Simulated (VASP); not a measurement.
Write the native input for VASP 6.6.1 that does the following.

```
Task                   : single point
Functional             : PBE
Potentials or basis    : VASP PAW PBE potentials, release 64 (Sc_sv, Ge_d)
Cutoff                 : 520 eV
k mesh                 : 4 × 4 × 4
Occupations            : gaussian, width 0.1 eV
Spin                   : no spin polarisation
Dipole correction      : no
Further INCAR settings : ALGO = Fast; EDIFF = 1e-06; NBANDS = 78
```

The structure of ScGe4 lies in POSCAR:

```
ScGe4
1.0
    5.1617836400      0.0000000000      0.0000000000
    0.0000000000      5.1617836400      0.0000000000
    0.0000000000      0.0000000000      6.3637878900
Sc Ge
2 8
Direct
    0.0000000000      0.0000000000      0.2500000000
    0.0000000000      0.0000000000      0.7500000000
    0.4612720000      0.7598320200      0.9035400000
    0.5387280000      0.7598320200      0.4035400000
    0.7598320200      0.5387280000      0.0964600000
    0.2401679800      0.4612720000      0.0964600000
    0.7598320200      0.4612720000      0.5964600000
    0.4612720000      0.2401679800      0.4035400000
    0.2401679800      0.5387280000      0.5964600000
    0.5387280000      0.2401679800      0.9035400000
```

The cell was built by a generator and needn't be a form met in nature.

These files were run (other wordings do the same):

INCAR

```
SYSTEM = ScGe4
ALGO = Fast ; EDIFF = 1E-6
ENCUT = 520 ; GGA = PE
ISIF = 2 ; ISMEAR = 0
LASPH = .True. ; LCHARG = .True.
LELF = .True. ; LREAL = .False.
LVHAR = .True. ; LWAVE = .False.
NBANDS = 78 ; NELM = 100
PREC = Accurate ; SIGMA = 0.1
```

KPOINTS

```
k-points
0
Gamma
  4 4 4
  0 0 0
```

Potentials or basis: VASP PAW PBE potentials, release 64 (Sc_sv, Ge_d).

Run with:

```sh
$ cat potpaw_PBE.64/Sc_sv/POTCAR potpaw_PBE.64/Ge_d/POTCAR > POTCAR
$ mpirun -np 1 vasp_std > vasp.out
```

It gave:

```yaml
Pressure: 29.7 GPa
Largest_force: 4.552 eV/Å
Band_gap_on_the_k_mesh: none (metal or under the smearing width)
```

Caveat: the pressure on the cell as given is tens of GPa; forces of over 1 eV/Å show positions far from the minimum, so gaps and moduli don't describe the material at rest.

It took 4.5 min on 1 thread of Intel(R) Xeon(R) Platinum 8375C CPU @ 2.90GHz (Ice Lake), on a shared host, peak memory 0.35 GiB.
